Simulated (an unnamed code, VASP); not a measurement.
## Two plane-wave programs on AlBSb2

File INCAR:

```
SYSTEM = AlBSb2
PREC = Accurate
ENCUT = 520
EDIFF = 1E-7
ISMEAR = -1
SIGMA = 0.02
LREAL = .False.
LASPH = .True.
NELM = 100
ALGO = Normal
ISIF = 2
LWAVE = .False.
LCHARG = .False.
GGA = PE
NBANDS = 16
```

The input KPOINTS:

```
regular mesh
0
Gamma
  6 6 4
  0 0 0
```

File POSCAR:

```
AlBSb2
1.0
    4.0918206742      0.0000000000      0.0000000000
    0.0000000000      4.0064825949      0.0000000000
    0.0000000000      0.0000000000      5.8800653373
B Sb Al
1 2 1
Direct
    0.0000000000      0.0000000000     -0.0003260346
    0.0000000000      0.5000000000      0.2162509977
    0.5000000000      0.0000000000      0.7859980949
    0.5000000000      0.5000000000      0.4980769420
```

Input for the unnamed code:

```yaml
crystal:
  lattice:
    - [4.0918206742, 0.0, 0.0]
    - [0.0, 4.0064825949, 0.0]
    - [0.0, 0.0, 5.8800653373]
  atoms:
    - { symbol: B, position: [0.0, 0.0, -0.0003260346] }
    - { symbol: Sb, position: [0.0, 0.5, 0.2162509977] }
    - { symbol: Al, position: [0.5, 0.5, 0.498076942] }
    - { symbol: Sb, position: [0.5, 0.0, 0.7859980949] }
kpoints:
  mp_grid: { grid: [6, 6, 4] }
  band_path:
    path:
      - [0.0, 0.0, 0.0]
      - [0.0, 0.5, 0.0]
      - [0.5, 0.5, 0.0]
      - [0.0, 0.0, 0.5]
      - [0.0, 0.5, 0.5]
      - [0.5, 0.5, 0.5]
    npoints: 1
hamiltonian:
  xc: pbe
scf:
  occupations: { method: fermi_dirac, width: 0.02 }
  n_extra_bands: 5
output:
  forces: true
  stress: true
  eigenvalues: true
```

Change from the starting cell: uniaxial_x strain +2.1%.

Alike in both runs: task single point; functional PBE; k mesh 6 × 6 × 4; occupations fermi-dirac, width 0.02 eV; no spin polarisation.

|  | VASP | unnamed code |
| --- | --- | --- |
| version | VASP 6.6.1 | unnamed code |
| potentials or method | VASP PAW PBE potentials, release 64 (B, Sb, Al) | plane waves, PAW |
| plane-wave cutoff (eV) | 520 | 420 |
| valence electrons in the cell | 16 | 36 |

```csv
,VASP,unnamed code,unnamed code less VASP
pressure (GPa),0.0,-0.2,-0.23
largest component of the traceless stress (GPa),1.18,1.17,-0.010
rms of the force components (eV/Å),0.059,0.056,-0.0024
```

The two sets of potentials don't hold the same shells in valence.

Spin-orbit coupling is left out, which matters for the levels of Sb.
